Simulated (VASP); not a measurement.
Level of theory: PBE GGA, VASP's PBE PAW potentials (set 64) (plane waves; VASP 6.6.1).

VASP input:

File KPOINTS:
```
Automatic mesh
0
Gamma
1 1 1
0 0 0
```

### POSCAR
```
Cd31CuTe31
13.2498870
  1.0000000271   0.0000000000   0.0000000000
  0.0000000000   1.0000000271   0.0000000000
  0.0000000000   0.0000000000   1.0000000271
Cd Te Cu
31 31 1
Direct
  0.4979189279   0.9986092348   0.9985947815
  0.7503057459   0.2492792153   0.9970676213
  0.7501675786   0.9969004943   0.2495310658
  0.0010681314   0.9990579785   0.9989915325
  0.2498953635   0.2503627860   0.9992129981
  0.4997229307   0.5004558290   0.9980932451
  0.7494494882   0.7502833645   0.9992615173
  0.2498365929   0.9991946860   0.2504273022
  0.4882761990   0.2365658394   0.2361257581
  0.7625730848   0.5103223037   0.2372923026
  0.4996138403   0.9979629471   0.5001407719
  0.7658279418   0.2344410873   0.5132536803
  0.7493799733   0.9990390974   0.7502061751
  0.0015475740   0.5016659624   0.9985555334
  0.2497197702   0.7506055947   0.0000256946
  0.0032356170   0.2497543658   0.2491987441
  0.2511201272   0.5021195922   0.2545540794
  0.4981571034   0.7485155530   0.2547785839
  0.0017959345   0.9982430015   0.5014334317
  0.2509513679   0.2546962962   0.5020836993
  0.7453297487   0.7487751030   0.5021796329
  0.2496618933   0.0002234788   0.7504225709
  0.4982282798   0.2553899895   0.7486323792
  0.7451786660   0.5021839287   0.7491102601
  0.0007793145   0.7501827278   0.2504928380
  0.0019514778   0.5005913534   0.4997462947
  0.2534376634   0.7464806671   0.4987344136
  0.0008892352   0.2504895575   0.7502286810
  0.2534280431   0.4987694647   0.7466810714
  0.5012865432   0.7465853441   0.7465600308
  0.9999336811   0.7503033117   0.7503071915
  0.6274026359   0.1224999827   0.1225516965
  0.8772502780   0.3723896668   0.1224978138
  0.8778380237   0.1222862703   0.3719881853
  0.1260809072   0.1243696346   0.1242420057
  0.3740563148   0.3774653651   0.1251360710
  0.6227868028   0.6257278302   0.1253367965
  0.8755574395   0.8742089005   0.1242382049
  0.3741847053   0.1255156225   0.3772980866
  0.8743582377   0.6258508147   0.3772292862
  0.6225092129   0.1254427406   0.6256126053
  0.8747664138   0.3776312763   0.6257417209
  0.8755431266   0.1242457274   0.8739900718
  0.1259142663   0.6249462699   0.1263485774
  0.3752807579   0.8739355050   0.1266200256
  0.1250491134   0.3752604494   0.3751850507
  0.3819817289   0.6178896770   0.3832655952
  0.6247088787   0.8749380809   0.3753139107
  0.1257952917   0.1262972648   0.6247524023
  0.3820164506   0.3834472577   0.6177612924
  0.6166364355   0.6178312434   0.6178679542
  0.8736298289   0.8741064915   0.6247284596
  0.3753720332   0.1267463446   0.8737671540
  0.6247435761   0.3753187857   0.8751957942
  0.8736115536   0.6249137121   0.8741171335
  0.1262444756   0.8736334436   0.3760734232
  0.1250571542   0.6253642904   0.6253704608
  0.3745489917   0.8749182139   0.6254233067
  0.1261848845   0.3761206478   0.8737664172
  0.3745710479   0.6254649463   0.8748618682
  0.6235262203   0.8739783656   0.8740354477
  0.1253901949   0.8746561644   0.8745004044
  0.4680801793   0.5319618588   0.5318568954
```

INCAR:
```
ALGO = Fast
EDIFF = 1E-6
ENCUT = 400
GGA = PE
ISMEAR = 0
ISPIN = 2
ISYM = 0
LASPH = .TRUE.
LCHARG = .FALSE.
LHYPERFINE = .TRUE.
LMAXMIX = 4
LORBIT = 11
LREAL = Auto
LWAVE = .FALSE.
MAGMOM = 63*0.0476
NELM = 100
NELMIN = 4
NUPDOWN = 3
PREC = Normal
SIGMA = 0.05
SYSTEM = Cd31CuTe31
```

POTCAR, in this order: Cd Te Cu (PBE.64 set). Program: vasp_gam. Read from the step before: WAVECAR.

The run wrote:

File OUTCAR:
```
 ion  position               nearest neighbor table
   1  0.498  0.999  0.999-  61 2.87  45 2.87  53 2.87  32 2.89
   2  0.750  0.249  0.997-  43 2.86  54 2.86  32 2.87  33 2.87
   3  0.750  0.997  0.250-  48 2.86  38 2.86  32 2.87  34 2.87
   4  0.001  0.999  0.999-  62 2.86  35 2.87  38 2.87  43 2.87
   5  0.250  0.250  0.999-  53 2.87  35 2.87  59 2.87  36 2.89
   6  0.500  0.500  0.998-  54 2.85  60 2.86  37 2.87  36 2.87
   7  0.749  0.750  0.999-  55 2.87  61 2.87  38 2.87  37 2.89
   8  0.250  0.999  0.250-  45 2.86  56 2.87  35 2.87  39 2.89
   9  0.488  0.237  0.236-  36 2.82  32 2.82  39 2.82
  10  0.763  0.510  0.237-  33 2.82  37 2.82  40 2.82
  11  0.500  0.998  0.500-  48 2.85  58 2.86  39 2.88  41 2.88
  12  0.766  0.234  0.513-  42 2.81  41 2.81  34 2.81
  13  0.749  0.999  0.750-  52 2.87  61 2.87  43 2.87  41 2.89
  14  0.002  0.502  0.999-  59 2.87  44 2.87  55 2.87  33 2.89
  15  0.250  0.751  0.000-  62 2.86  60 2.87  45 2.87  44 2.87
  16  0.003  0.250  0.249-  35 2.85  46 2.86  33 2.87  34 2.87
  17  0.251  0.502  0.255-  46 2.86  47 2.88  44 2.88  36 2.88
  18  0.498  0.749  0.255-  48 2.86  47 2.87  45 2.88  37 2.88
  19  0.002  0.998  0.501-  56 2.86  49 2.87  52 2.87  34 2.89
  20  0.251  0.255  0.502-  46 2.86  50 2.88  49 2.88  39 2.89
  21  0.745  0.749  0.502-  48 2.86  51 2.88  52 2.88  40 2.88
  22  0.250  0.000  0.750-  62 2.86  58 2.87  53 2.87  49 2.87
  23  0.498  0.255  0.749-  54 2.85  50 2.87  53 2.88  41 2.89
  24  0.745  0.502  0.749-  54 2.86  51 2.88  55 2.88  42 2.89
...
```

File OSZICAR:
```
       N       E                     dE             d eps       ncg     rms          rms(c)
DAV:   1    -0.147950798081E+03   -0.14795E+03   -0.71535E-06  1424   0.992E-03    0.429E-03
RMM:   2    -0.147950797829E+03    0.25196E-06   -0.24398E-06   853   0.406E-03    0.492E-03
RMM:   3    -0.147950797651E+03    0.17825E-06   -0.11679E-06   801   0.302E-03    0.175E-03
RMM:   4    -0.147950797608E+03    0.42688E-07   -0.36860E-07   755   0.127E-03
   1 F= -.14795080E+03 E0= -.14793665E+03  d E =-.282877E-01  mag=     3.0000
```

OUTCAR:
```
------------------------ aborting loop because EDIFF is reached ----------------------------------------
  FORCE on cell =-STRESS in cart. coord.  units (eV):
  Direction    XX          YY          ZZ          XY          YZ          ZX
  --------------------------------------------------------------------------------------
  Total        0.5974536      0.5524949      0.5808784     -0.8787509      1.0061028     -0.9284129
  in kB        0.4115079      0.3805417      0.4000915     -0.6052569      0.6929731     -0.6394627
  external PRESSURE =       0.3973804 kB  Pullay stress =       0.0000000 kB
  volume of cell :     2326.14
      direct lattice vectors                 reciprocal lattice vectors
    13.249887359  0.000000000  0.000000000     0.075472340  0.000000000  0.000000000
     0.000000000 13.249887359  0.000000000     0.000000000  0.075472340  0.000000000
     0.000000000  0.000000000 13.249887359     0.000000000  0.000000000  0.075472340
  FREE ENERGIE OF THE ION-ELECTRON SYSTEM (eV)
  ---------------------------------------------------
  free  energy   TOTEN  =      -147.9507976079 eV

  energy  without entropy=     -147.9225098948  energy(sigma->0) =     -147.93665375

 total charge

# of ion       s       p       d       tot
------------------------------------------
    1        0.461   0.279   9.529  10.269
    2        0.468   0.283   9.528  10.279
    3        0.469   0.282   9.528  10.279
    4        0.463   0.282   9.529  10.274
    5        0.463   0.281   9.529  10.273
    6        0.464   0.284   9.529  10.277
    7        0.463   0.281   9.529  10.272
    8        0.463   0.281   9.529  10.273
    9        0.495   0.249   9.526  10.270
   10        0.495   0.247   9.526  10.268
   11        0.464   0.284   9.529  10.277
   12        0.494   0.252   9.526  10.271
   13        0.463   0.280   9.529  10.272
   14        0.461   0.279   9.529  10.269
   15        0.464   0.281   9.529  10.274
   16        0.469   0.283   9.528  10.279
   17        0.469   0.277   9.528  10.274
   18        0.469   0.277   9.528  10.274
   19        0.461   0.279   9.529  10.270
   20        0.468   0.277   9.528  10.273
   21        0.468   0.277   9.528  10.273
   22        0.465   0.281   9.529  10.275
   23        0.469   0.277   9.528  10.274
   24        0.469   0.276   9.528  10.274
   25        0.463   0.281   9.529  10.273
   26        0.464   0.284   9.529  10.277
   27        0.462   0.282   9.528  10.271
   28        0.463   0.281   9.529  10.272
   29        0.462   0.281   9.528  10.272
   30        0.462   0.281   9.528  10.271
   31        0.464   0.281   9.529  10.275
   32        1.356   2.030   0.018   3.404
   33        1.355   2.030   0.018   3.403
   34        1.356   2.030   0.018   3.404
   35        1.353   2.037   0.017   3.407
   36        1.355   2.031   0.018   3.404
   37        1.355   2.030   0.018   3.403
   38        1.353   2.036   0.017   3.407
   39        1.355   2.030   0.018   3.403
   40        1.355   2.030   0.018   3.403
   41        1.355   2.031   0.018   3.404
   42        1.355   2.031   0.018   3.404
   43        1.353   2.036   0.017   3.407
   44        1.354   2.033   0.017   3.404
   45        1.354   2.033   0.017   3.404
   46        1.360   2.033   0.017   3.411
   47        1.351   2.028   0.025   3.404
   48        1.360   2.033   0.017   3.411
   49        1.354   2.033   0.017   3.404
   50        1.351   2.028   0.025   3.404
   51        1.351   2.028   0.025   3.404
   52        1.354   2.033   0.017   3.404
   53        1.354   2.033   0.017   3.404
   54        1.360   2.034   0.017   3.411
   55        1.354   2.033   0.017   3.404
   56        1.359   2.028   0.017   3.404
   57        1.353   2.036   0.017   3.406
   58        1.353   2.036   0.017   3.406
   59        1.359   2.028   0.017   3.403
   60        1.353   2.037   0.017   3.407
   61        1.359   2.027   0.017   3.403
   62        1.358   2.036   0.017   3.411
   63        0.396   0.267   9.243   9.906
--------------------------------------------------
tot         56.903  71.860 305.182 433.944

 magnetization (x)

# of ion       s       p       d       tot
------------------------------------------
    1        0.010   0.002   0.002   0.014
    2        0.018   0.002   0.002   0.022
    3        0.020   0.002   0.002   0.023
    4        0.013   0.001   0.001   0.015
    5        0.013   0.001   0.001   0.016
    6        0.014   0.001   0.001   0.016
    7        0.014   0.001   0.001   0.016
    8        0.014   0.001   0.001   0.017
    9        0.024   0.017  -0.001   0.040
   10        0.028   0.018  -0.001   0.044
   11        0.014   0.001   0.001   0.016
   12        0.020   0.015  -0.001   0.033
   13        0.014   0.001   0.001   0.016
   14        0.011   0.002   0.002   0.014
   15        0.015   0.001   0.001   0.017
   16        0.019   0.002   0.002   0.023
   17        0.020   0.002   0.002   0.024
   18        0.019   0.003   0.002   0.024
...
```
(Selected blocks of OUTCAR.)

The supercell is sampled at Γ alone, which is coarse: total energies, pressure and levels can be off, energies of defects by several tenths of an eV.

The cell is a supercell with a defect, built from CdTe (zinc blende): Cu_Cd-vac_Te, neutral.

NUPDOWN = 3 holds the moment at 3 μB. This is an excited spin state, not the ground state: the highest filled spin-up level (3.02 eV) lies well above the lowest empty spin-down level (1.70 eV). The energy and moments belong to this forced state.
